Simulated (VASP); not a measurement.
# In with PBEsol: from relaxation to properties, part 3 of 4

Aim: relax In, then compute properties on the relaxed cell. The start is a cell from a database of measured crystal structures.

VASP 6.6.1; PBEsol; plane waves and PAW (In_d).

Still holding for the runs below: This run has no spin polarisation. Its electron count is odd, so without a moment it is a metal by construction.

So far. Step 4 (Single point with fields (PBEsol)): In this run the pressure is 0.03 GPa, small enough to go on. Step 5 (Band structure (PBEsol)): There is no gap at this level.

### Step 6. Density of states (PBEsol)

A density of states needs more k-points than a total energy; ISMEAR = -5 takes tetrahedra, and LORBIT projects the states on the PAW spheres. The mesh is finer than in the run before.

File INCAR:

```
SYSTEM = In
PREC = Accurate
ENCUT = 400
EDIFF = 1E-06
NELM = 100
ISMEAR = -5
SIGMA = 0.2
LREAL = .FALSE.
ALGO = Normal
GGA = PS
NBANDS = 17
LORBIT = 11
LWAVE = .FALSE.
LCHARG = .FALSE.
KPAR = 2
NEDOS = 2001
```

File POSCAR:

```
In
1.0
   -1.6299713492      1.6299713492      2.3988023997
    1.6299713492     -1.6299713492      2.3988023997
    1.6299713492      1.6299713492     -2.3988023997
In
1
Direct
    0.0000000000      0.0000000000      0.0000000000
```

File KPOINTS:

```
Automatic mesh
0
Gamma
17 17 17
0 0 0
```

The projector-augmented-wave data sets are In_d (PBE family, release 64).

The run is started by

```bash
> mpirun -np 2 vasp_std
```

The log of the run:

```text
[... set-up lines as in an earlier step ...]
 entering main loop
       N       E                     dE             d eps       ncg     rms          rms(c)
DAV:   1     0.774053558794E+02    0.77405E+02   -0.47447E+03 14645   0.812E+02
DAV:   2     0.156403676469E+01   -0.75841E+02   -0.72030E+02 15837   0.225E+02
DAV:   3    -0.294135292825E+01   -0.45054E+01   -0.44890E+01 16774   0.507E+01
DAV:   4    -0.302509011211E+01   -0.83737E-01   -0.83702E-01 17474   0.664E+00
DAV:   5    -0.302828840251E+01   -0.31983E-02   -0.31992E-02 19059   0.123E+00    0.242E+00
DAV:   6    -0.299093508849E+01    0.37353E-01   -0.43104E-02 17999   0.359E+00    0.116E+00
DAV:   7    -0.298387654971E+01    0.70585E-02   -0.11610E-02 20617   0.169E+00    0.289E-01
DAV:   8    -0.298320935219E+01    0.66720E-03   -0.94573E-04 18079   0.384E-01    0.202E-02
DAV:   9    -0.298321082377E+01   -0.14716E-05   -0.13686E-05 20131   0.367E-02    0.160E-02
DAV:  10    -0.298321253119E+01   -0.17074E-05   -0.78285E-07 12736   0.821E-03    0.918E-04
DAV:  11    -0.298321268801E+01   -0.15682E-06   -0.25090E-07  8584   0.742E-03
   1 F= -.29832127E+01 E0= -.29832127E+01  d E =0.000000E+00
 -----------------------------------------------------------------------------
|                                                                             |
|           W    W    AA    RRRRR   N    N  II  N    N   GGGG   !!!           |
|           W    W   A  A   R    R  NN   N  II  NN   N  G    G  !!!           |
|           W    W  A    A  R    R  N N  N  II  N N  N  G       !!!           |
|           W WW W  AAAAAA  RRRRR   N  N N  II  N  N N  G  GGG   !            |
|           WW  WW  A    A  R   R   N   NN  II  N   NN  G    G                |
|           W    W  A    A  R    R  N    N  II  N    N   GGGG   !!!           |
|                                                                             |
|     Tetrahedron method does not include variations of the Fermi             |
|     occupations, so forces and stress will be inaccurate. We suggest        |
|     using a different smearing scheme ISMEAR = 1 or 2 for metals in         |
|     relaxations.                                                            |
|                                                                             |
 -----------------------------------------------------------------------------
```

The job ended after 20 s (2 MPI ranks of Intel Xeon 6975P-C (Granite Rapids), shared host; peak memory 0.44 GiB).

Parts of OUTCAR (step 6):

```text
   k-points           NKPTS =    405   k-points in BZ     NKDIM =    405   number of bands    NBANDS=     17

   NELECT =      13.0000    total number of electrons

 E-fermi :   7.6766

 k-point     1 :       0.0000    0.0000    0.0000
  band No.  band energies     occupation
    ...
      2      -6.8956      2.00000
      3      -6.8956      2.00000
      4      -6.7608      2.00000
      5      -6.6986      2.00000
      6      -2.0927      2.00000
      7      18.4122      0.00000
      8      18.4123      0.00000
      9      18.5148      0.00000
     10      19.2512      0.00000
     11      21.8417      0.00000
    ...

  Total        0.0270889      0.0270889      0.0282868      0.0000000     -0.0000000      0.0000000
  in kB        1.7025031      1.7025031      1.7777892      0.0000000     -0.0000000      0.0000000
  external PRESSURE =       1.7275985 kB  Pullay stress =       0.0000000 kB

 POSITION                                       TOTAL-FORCE (eV/Angst)
 -----------------------------------------------------------------------------------
      0.00000      0.00000      0.00000         0.000000      0.000000     -0.000000
 -----------------------------------------------------------------------------------
    total drift:                               -0.000000      0.000000      0.000000

  FREE ENERGIE OF THE ION-ELECTRON SYSTEM (eV)
  ---------------------------------------------------
  free  energy   TOTEN  =        -2.9832126880 eV

  energy  without entropy=       -2.9832126880  energy(sigma->0) =       -2.98321269

[... 6 parts as in an earlier step ...]

[... 10 further parts left out ...]
```

With tetrahedra the forces and stress of a metal are not exact derivatives of the energy.

Numbers from this step:

```
SCF cycles             : 11
irreducible k-points   : 405
free energy (TOTEN)    : -2.983 eV
Fermi energy           : 7.677 eV
pressure               : 0.1728 GPa
DOS at the Fermi level : 0.3780 states/eV/cell
```

States under -12.0 eV and over 2.0 eV are left out. Density of states against energy, zero at the Fermi level; read off at these points; values in states/eV/cell:

```
energy (eV)   total     In p    In s     In d
      -10.0       0        0       0        0
       -9.5  0.0752   8.6e-4  0.0363        0
       -9.0   0.129  0.00372  0.0603   2.6e-4
       -8.5   0.167  0.00737  0.0751   7.2e-4
       -8.0   0.196   0.0118  0.0853   0.0013
       -7.5   0.221   0.0165  0.0933   0.0021
       -7.0   0.246   0.0214   0.101  0.00305
       -6.5   0.268   0.0264   0.108  0.00400
       -6.0   0.289   0.0314   0.114   0.0051
       -5.5   0.313   0.0359   0.123  0.00639
       -5.0   0.340   0.0397   0.135  0.00799
       -4.5   0.417   0.0444   0.176   0.0117
       -4.0   0.385   0.0423   0.165   0.0106
       -3.5   0.333   0.0385   0.144  0.00878
       -3.0   0.369   0.0616   0.133  0.00827
       -2.5   0.398   0.0773   0.128  0.00887
       -2.0   0.335   0.0800  0.0829  0.00857
       -1.5   0.349    0.105  0.0482   0.0109
       -1.0   0.558    0.174  0.0773   0.0174
       -0.5   0.488    0.147  0.0805   0.0158
        0.0   0.379    0.110  0.0702   0.0130
        0.5   0.500    0.154  0.0746   0.0209
        1.0   0.491    0.156  0.0670   0.0220
        1.5   0.483    0.158  0.0603   0.0231
```

The finer mesh and the other smearing move the Fermi level by +0.01 eV from the 11×11×11 run, a small shift, which tests the Fermi level alone. Of the states within 0.3 eV of the Fermi level, the largest shares in the PAW spheres are In p 29 % and In s 18 %. The rest lies in smaller channels or between the spheres.

### Step 7. Volume scan with PBEsol, volume scale 0.94

An equation of state needs energies on both sides of the minimum, all on one mesh and cutoff.

File INCAR:

```
SYSTEM = In
PREC = Accurate
ENCUT = 400
EDIFF = 1E-06
NELM = 100
ISMEAR = 1
SIGMA = 0.2
LREAL = .FALSE.
ALGO = Normal
GGA = PS
NBANDS = 12
LORBIT = 11
LWAVE = .FALSE.
LCHARG = .FALSE.
KPAR = 2
ISIF = 2
```

File POSCAR:

```
In
1.0
   -1.5966972913      1.5966972913      2.3498335083
    1.5966972913     -1.5966972913      2.3498335083
    1.5966972913      1.5966972913     -2.3498335083
In
1
Direct
    0.0000000000      0.0000000000      0.0000000000
```

File KPOINTS:

```
Automatic mesh
0
Gamma
11 11 11
0 0 0
```

The run is started by

```bash
> mpirun -np 2 vasp_std
```

The log of the run:

```text
[... set-up lines as in an earlier step ...]
 entering main loop
       N       E                     dE             d eps       ncg     rms          rms(c)
DAV:   1     0.697473554121E+02    0.69747E+02   -0.53059E+03  3124   0.117E+03
DAV:   2     0.135235360348E+00   -0.69612E+02   -0.67671E+02  3168   0.265E+02
DAV:   3    -0.295431759849E+01   -0.30896E+01   -0.30805E+01  3632   0.592E+01
DAV:   4    -0.301711130093E+01   -0.62794E-01   -0.62771E-01  3884   0.805E+00
DAV:   5    -0.301965009007E+01   -0.25388E-02   -0.25387E-02  4184   0.142E+00    0.276E+00
DAV:   6    -0.297696985802E+01    0.42680E-01   -0.66000E-02  3840   0.553E+00    0.132E+00
DAV:   7    -0.296856935616E+01    0.84005E-02   -0.17419E-02  4248   0.263E+00    0.323E-01
DAV:   8    -0.296773727115E+01    0.83209E-03   -0.96185E-04  3824   0.537E-01    0.254E-02
DAV:   9    -0.296773943333E+01   -0.21622E-05   -0.12524E-05  4424   0.425E-02    0.162E-02
DAV:  10    -0.296774003204E+01   -0.59871E-06   -0.73177E-07  2336   0.130E-02
   1 F= -.29677400E+01 E0= -.29674577E+01  d E =-.846883E-03
```

Run time: 4.4 s. Hardware: 2 MPI ranks; peak memory 0.27 GiB.

Parts of OUTCAR (step 7):

```text
   ENCUT  =  400.0 eV  29.40 Ry    5.42 a.u.   5.31  5.31  5.31*2*pi/ulx,y,z

   NELECT =      13.0000    total number of electrons

 E-fermi :   8.4154

 k-point     1 :       0.0000    0.0000    0.0000
  band No.  band energies     occupation
    ...
      2      -6.2323      2.00000
      3      -6.2323      2.00000
      4      -6.0712      2.00000
      5      -6.0016      2.00000
      6      -1.8042      2.00000
      7      19.7200      0.00000
      8      19.7200      0.00000
      9      19.8322      0.00000
     10      20.1115      0.00000
     11      23.1415      0.00000
    ...

  Total        0.4933149      0.4933149      0.5250507      0.0000000     -0.0000000      0.0000000
  in kB       32.9831800     32.9831800     35.1050485      0.0000000     -0.0000000      0.0000000
  external PRESSURE =      33.6904695 kB  Pullay stress =       0.0000000 kB

 POSITION                                       TOTAL-FORCE (eV/Angst)
 -----------------------------------------------------------------------------------
      0.00000      0.00000      0.00000        -0.000000      0.000000      0.000000
 -----------------------------------------------------------------------------------
    total drift:                                0.000000      0.000000      0.000000

  FREE ENERGIE OF THE ION-ELECTRON SYSTEM (eV)
  ---------------------------------------------------
  free  energy   TOTEN  =        -2.9677400320 eV

  energy  without entropy=       -2.9668931491  energy(sigma->0) =       -2.96745774

[... 4 parts as in an earlier step ...]

[... 12 further parts left out ...]
```

The scan keeps the cell's shape and the fractional positions fixed.

Numbers from this step:

- SCF cycles: 10
- bands: 12
- irreducible k-points: 126
- free energy (TOTEN): -2.968 eV
- energy at zero smearing: -2.967 eV
- Fermi energy: 8.415 eV
- pressure: 3.369 GPa

The pressure here is 3.37 GPa.

### Step 8. Volume scan with PBEsol, volume scale 0.96

INCAR is that of step 7.

File POSCAR:

```
In
1.0
   -1.6079420089      1.6079420089      2.3663821768
    1.6079420089     -1.6079420089      2.3663821768
    1.6079420089      1.6079420089     -2.3663821768
In
1
Direct
    0.0000000000      0.0000000000      0.0000000000
```

KPOINTS is that of step 7.

The run is started by

```bash
> mpirun -np 2 vasp_std
```

The log of the run:

```text
[... set-up lines as in an earlier step ...]
 entering main loop
       N       E                     dE             d eps       ncg     rms          rms(c)
DAV:   1     0.708630405215E+02    0.70863E+02   -0.54084E+03  3092   0.117E+03
DAV:   2     0.135946148875E+00   -0.70727E+02   -0.68967E+02  3224   0.267E+02
DAV:   3    -0.295831201457E+01   -0.30943E+01   -0.30865E+01  3628   0.588E+01
DAV:   4    -0.302325913957E+01   -0.64947E-01   -0.64932E-01  3868   0.820E+00
DAV:   5    -0.302622244777E+01   -0.29633E-02   -0.29632E-02  4168   0.156E+00    0.263E+00
DAV:   6    -0.298539520366E+01    0.40827E-01   -0.63950E-02  3848   0.538E+00    0.126E+00
DAV:   7    -0.297748430479E+01    0.79109E-02   -0.16854E-02  4140   0.255E+00    0.312E-01
DAV:   8    -0.297670934330E+01    0.77496E-03   -0.93168E-04  3828   0.527E-01    0.250E-02
DAV:   9    -0.297671145244E+01   -0.21091E-05   -0.11952E-05  4460   0.422E-02    0.160E-02
DAV:  10    -0.297671207039E+01   -0.61795E-06   -0.72877E-07  2304   0.126E-02
   1 F= -.29767121E+01 E0= -.29764498E+01  d E =-.786821E-03
```

Run time: 4.4 s. Hardware: 2 MPI ranks; peak memory 0.27 GiB; 7.6 s of CPU time.

Parts of OUTCAR (step 8):

```text
   ENCUT  =  400.0 eV  29.40 Ry    5.42 a.u.   5.35  5.35  5.35*2*pi/ulx,y,z

   NELECT =      13.0000    total number of electrons

 E-fermi :   8.1519

 k-point     1 :       0.0000    0.0000    0.0000
  band No.  band energies     occupation
    ...
      2      -6.4631      2.00000
      3      -6.4631      2.00000
      4      -6.3111      2.00000
      5      -6.2448      2.00000
      6      -1.9051      2.00000
      7      19.2681      0.00000
      8      19.2681      0.00000
      9      19.3783      0.00000
     10      19.8147      0.00000
     11      22.6934      0.00000
    ...

  Total        0.3176234      0.3176234      0.3382554      0.0000000      0.0000000      0.0000000
  in kB       20.7939678     20.7939678     22.1446932      0.0000000      0.0000000      0.0000000
  external PRESSURE =      21.2442096 kB  Pullay stress =       0.0000000 kB

 POSITION                                       TOTAL-FORCE (eV/Angst)
 -----------------------------------------------------------------------------------
      0.00000      0.00000      0.00000         0.000000     -0.000000     -0.000000
 -----------------------------------------------------------------------------------
    total drift:                               -0.000000      0.000000     -0.000000

  FREE ENERGIE OF THE ION-ELECTRON SYSTEM (eV)
  ---------------------------------------------------
  free  energy   TOTEN  =        -2.9767120704 eV

  energy  without entropy=       -2.9759252498  energy(sigma->0) =       -2.97644980

[... 4 parts as in an earlier step ...]

[... 12 further parts left out ...]
```

This step gave:

```
free energy (TOTEN)     : -2.977 eV
energy at zero smearing : -2.976 eV
Fermi energy            : 8.152 eV
pressure                : 2.124 GPa
```

The pressure falls from 3.37 to 2.12 GPa.

The run ends at a pressure of 2.12 GPa.

### Step 9. Volume scan with PBEsol, volume scale 0.98

INCAR is that of step 8.

File POSCAR:

```
In
1.0
   -1.6190316146      1.6190316146      2.3827025696
    1.6190316146     -1.6190316146      2.3827025696
    1.6190316146      1.6190316146     -2.3827025696
In
1
Direct
    0.0000000000      0.0000000000      0.0000000000
```

KPOINTS is that of step 8.

The run is started by

```bash
> mpirun -np 2 vasp_std
```

The log of the run:

```text
[... set-up lines as in an earlier step ...]
 entering main loop
       N       E                     dE             d eps       ncg     rms          rms(c)
DAV:   1     0.716912561506E+02    0.71691E+02   -0.53580E+03  3120   0.117E+03
DAV:   2     0.382040030888E+00   -0.71309E+02   -0.69509E+02  3180   0.269E+02
DAV:   3    -0.295671966259E+01   -0.33388E+01   -0.33312E+01  3688   0.606E+01
DAV:   4    -0.302586137058E+01   -0.69142E-01   -0.69123E-01  3800   0.844E+00
[...]
DAV:   8    -0.298191938762E+01    0.72045E-03   -0.91483E-04  3816   0.518E-01    0.266E-02
DAV:   9    -0.298192157222E+01   -0.21846E-05   -0.11979E-05  4464   0.412E-02    0.161E-02
DAV:  10    -0.298192217490E+01   -0.60269E-06   -0.71922E-07  2356   0.122E-02
   1 F= -.29819222E+01 E0= -.29816856E+01  d E =-.709740E-03
```

It took 4.6 s on 2 MPI ranks; peak memory 0.28 GiB.

OUTCAR, selected parts (step 9):

```text
  Total        0.1553372      0.1553372      0.1645183      0.0000000     -0.0000000      0.0000000
  in kB        9.9619773      9.9619773     10.5507749      0.0000000     -0.0000000      0.0000000
  external PRESSURE =      10.1582432 kB  Pullay stress =       0.0000000 kB

 POSITION                                       TOTAL-FORCE (eV/Angst)
 -----------------------------------------------------------------------------------
      0.00000      0.00000      0.00000        -0.000000      0.000000     -0.000000
 -----------------------------------------------------------------------------------
    total drift:                               -0.000000      0.000000     -0.000000

  FREE ENERGIE OF THE ION-ELECTRON SYSTEM (eV)
  ---------------------------------------------------
  free  energy   TOTEN  =        -2.9819221749 eV

  energy  without entropy=       -2.9812124350  energy(sigma->0) =       -2.98168559

[... 1 part as in an earlier step ...]

[... 2 further parts left out ...]
[key lines of the parts left out:]
E-fermi :   7.9014
```

The pressure falls from 2.12 to 1.02 GPa.

The run ends at a pressure of 1.02 GPa.

### Step 10. Volume scan with PBEsol, volume scale 1

INCAR is that of step 9.

File POSCAR:

```
In
1.0
   -1.6299713492      1.6299713492      2.3988023997
    1.6299713492     -1.6299713492      2.3988023997
    1.6299713492      1.6299713492     -2.3988023997
In
1
Direct
    0.0000000000      0.0000000000      0.0000000000
```

KPOINTS is that of step 9.

The run is started by

```bash
> mpirun -np 2 vasp_std
```

The log of the run:

```text
[... set-up lines as in an earlier step ...]
 entering main loop
       N       E                     dE             d eps       ncg     rms          rms(c)
[... 10 cycles as in an earlier step ...]
   1 F= -.29837933E+01 E0= -.29835870E+01  d E =-.618847E-03
```

Elapsed: 4.6 s, on 2 MPI ranks; peak memory 0.28 GiB; 7.9 s of CPU time.

From OUTCAR (step 10):

```text
[... 6 parts as in an earlier step ...]

[... 1 further part left out ...]
[key lines of the parts left out:]
E-fermi :   7.6630
```

The pressure falls from 1.02 to 0.03 GPa.

The run ends at a pressure of 0.03 GPa.

### Step 11. Volume scan with PBEsol, volume scale 1.02

INCAR is that of step 10.

File POSCAR:

```
In
1.0
   -1.6407661760      1.6407661760      2.4146889713
    1.6407661760     -1.6407661760      2.4146889713
    1.6407661760      1.6407661760     -2.4146889713
In
1
Direct
    0.0000000000      0.0000000000      0.0000000000
```

KPOINTS is that of step 10.

The run is started by

```bash
> mpirun -np 2 vasp_std
```

The log of the run:

```text
[... set-up lines as in an earlier step ...]
 entering main loop
       N       E                     dE             d eps       ncg     rms          rms(c)
DAV:   1     0.714601437215E+02    0.71460E+02   -0.52955E+03  3096   0.114E+03
DAV:   2     0.311227524387E+00   -0.71149E+02   -0.69173E+02  3192   0.266E+02
DAV:   3    -0.295310786589E+01   -0.32643E+01   -0.32548E+01  3648   0.600E+01
DAV:   4    -0.302304265073E+01   -0.69935E-01   -0.69917E-01  3904   0.855E+00
[...]
DAV:   8    -0.298270860704E+01    0.63427E-03   -0.83467E-04  3832   0.493E-01    0.265E-02
DAV:   9    -0.298271113708E+01   -0.25300E-05   -0.10785E-05  4476   0.373E-02    0.156E-02
DAV:  10    -0.298271173978E+01   -0.60269E-06   -0.66353E-07  2296   0.113E-02
   1 F= -.29827117E+01 E0= -.29825343E+01  d E =-.532219E-03
```

It took 4.6 s on 2 MPI ranks; peak memory 0.28 GiB; 7.9 s of CPU time.

Parts of OUTCAR (step 11):

```text
  Total       -0.1340319     -0.1340319     -0.1449292      0.0000000      0.0000000      0.0000000
  in kB       -8.2585596     -8.2585596     -8.9300106      0.0000000      0.0000000      0.0000000
  external PRESSURE =      -8.4823766 kB  Pullay stress =       0.0000000 kB

  FREE ENERGIE OF THE ION-ELECTRON SYSTEM (eV)
  ---------------------------------------------------
  free  energy   TOTEN  =        -2.9827117398 eV

  energy  without entropy=       -2.9821795211  energy(sigma->0) =       -2.98253433

[... 2 parts as in an earlier step ...]

[... 2 further parts left out ...]
[key lines of the parts left out:]
E-fermi :   7.4356
```

The pressure falls from 0.03 to -0.85 GPa.

The run ends at a pressure of -0.85 GPa.

(Part 3 of 4 ends here.)

[Lines on the potential files, build, host, timing and source positions are cut from VASP's logs without a mark.]

[Logs are printed without paths, hosts, clocks, repeated set-up lines and the standing remarks that a program may print on its own settings, such as how far it seeks lower states.]

[Hosts, paths, dates, database ids (printed as entryN), source tags and the programs' standing remarks are cut or masked in the printed files.]

[A measured line is paired with the nearest computed mode of its activity, which favours agreement.]

[In band tables of VASP the shares of atoms and orbitals are scaled to a sum of 1 inside the atoms' spheres.]
